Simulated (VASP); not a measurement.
These are LDA (Ceperley-Alder, Perdew-Zunger), VASP's LDA PAW potentials (set 64) (plane waves; VASP 6.6.1) values and carry that method's errors.

A VASP calculation is set up with these files.

### KPOINTS
```
Regular mesh
0
gamma
1 1 1
0 0 0
```

POSCAR:
```
P atom
1
   12.0000000000     0.0000000000     0.0000000000
    0.0000000000    12.5000000000     0.0000000000
    0.0000000000     0.0000000000    13.0000000000
P
1
Direct
  0.0000000000   0.0000000000   0.0000000000
```

### INCAR
```
SYSTEM = P atom
PREC = Normal
ENCUT = 520
EDIFF = 1E-6
NELM = 100
ALGO = Normal
LREAL = .FALSE.
LASPH = .TRUE.
ISMEAR = 0
SIGMA = 0.01
ISPIN = 2
MAGMOM = 3
LORBIT = 10
LWAVE = .TRUE.
LCHARG = .FALSE.
ISYM = 0
NUPDOWN = 3
```

POTCAR, in this order: P (LDA.64 set). Program: vasp_gam.

What VASP printed:

OSZICAR:
```
       N       E                     dE             d eps       ncg     rms          rms(c)
DAV:   1     0.236423572914E+02    0.23642E+02   -0.63364E+02    32   0.233E+02
DAV:   2     0.780954817141E+01   -0.15833E+02   -0.15833E+02    64   0.280E+01
DAV:   3    -0.119923857802E+01   -0.90088E+01   -0.90088E+01    48   0.225E+01
DAV:   4    -0.148098483529E+01   -0.28175E+00   -0.28175E+00    32   0.590E+00
DAV:   5    -0.148404045275E+01   -0.30556E-02   -0.30556E-02    64   0.770E-01    0.105E+00
DAV:   6    -0.150722826415E+01   -0.23188E-01   -0.69928E-02    40   0.113E+00    0.361E-01
DAV:   7    -0.151033087917E+01   -0.31026E-02   -0.27353E-03    64   0.251E-01    0.152E-01
DAV:   8    -0.151024075701E+01    0.90122E-04   -0.36567E-04    56   0.711E-02    0.863E-02
DAV:   9    -0.151011704993E+01    0.12371E-03   -0.35219E-04    40   0.677E-02    0.326E-02
DAV:  10    -0.151023505569E+01   -0.11801E-03   -0.20455E-05    48   0.207E-02    0.116E-02
DAV:  11    -0.151032060071E+01   -0.85545E-04   -0.63761E-06    40   0.992E-03    0.620E-03
DAV:  12    -0.151038212012E+01   -0.61519E-04   -0.62996E-06    64   0.972E-03    0.563E-03
DAV:  13    -0.151042661219E+01   -0.44492E-04   -0.34990E-06    48   0.601E-03    0.286E-03
DAV:  14    -0.151046984139E+01   -0.43229E-04   -0.51851E-06    56   0.670E-03    0.185E-03
DAV:  15    -0.151050664261E+01   -0.36801E-04   -0.62473E-07    40   0.247E-03    0.118E-03
DAV:  16    -0.151055594175E+01   -0.49299E-04   -0.25438E-06    40   0.509E-03    0.752E-04
DAV:  17    -0.151056894751E+01   -0.13006E-04   -0.55742E-07    32   0.228E-03    0.357E-04
DAV:  18    -0.151058448983E+01   -0.15542E-04   -0.47186E-07    32   0.187E-03    0.225E-04
DAV:  19    -0.151059788767E+01   -0.13398E-04   -0.53325E-07    32   0.196E-03    0.153E-04
DAV:  20    -0.151060187428E+01   -0.39866E-05   -0.65878E-08    32   0.747E-04    0.886E-05
DAV:  21    -0.151060368987E+01   -0.18156E-05   -0.21507E-08    40   0.495E-04    0.734E-05
DAV:  22    -0.151060467787E+01   -0.98801E-06   -0.15504E-08    48   0.445E-04
   1 F= -.15106047E+01 E0= -.15106047E+01  d E =-.514816E-29  mag=     3.0000
```

### OUTCAR
```
------------------------ aborting loop because EDIFF is reached ----------------------------------------
  FORCE on cell =-STRESS in cart. coord.  units (eV):
  Direction    XX          YY          ZZ          XY          YZ          ZX
  --------------------------------------------------------------------------------------
  Total       -0.0033618     -0.0035592     -0.0035093     -0.0000001     -0.0000000      0.0000000
  in kB       -0.0027621     -0.0029244     -0.0028834     -0.0000001     -0.0000000      0.0000000
  external PRESSURE =      -0.0028566 kB  Pullay stress =       0.0000000 kB
  volume of cell :     1950.00
      direct lattice vectors                 reciprocal lattice vectors
    12.000000000  0.000000000  0.000000000     0.083333333  0.000000000  0.000000000
     0.000000000 12.500000000  0.000000000     0.000000000  0.080000000  0.000000000
     0.000000000  0.000000000 13.000000000     0.000000000  0.000000000  0.076923077
 POSITION                                       TOTAL-FORCE (eV/Angst)
 -----------------------------------------------------------------------------------
      0.00000      0.00000      0.00000         0.000000     -0.000000      0.000000
 -----------------------------------------------------------------------------------
    total drift:                                0.000000     -0.000000      0.000000
  FREE ENERGIE OF THE ION-ELECTRON SYSTEM (eV)
  ---------------------------------------------------
  free  energy   TOTEN  =        -1.5106046779 eV

  energy  without entropy=       -1.5106046779  energy(sigma->0) =       -1.51060468

 total charge

# of ion       s       p       d       tot
------------------------------------------
    1        1.150   1.189   0.000   2.340

 magnetization (x)

# of ion       s       p       d       tot
------------------------------------------
    1        0.019   1.189   0.000   1.208
```
(Selected blocks of OUTCAR.)

The total moment is held at 3 μB: the three 3p electrons are unpaired, as in the phosphorus atom's ground state.

The cell is a free atom in a box.
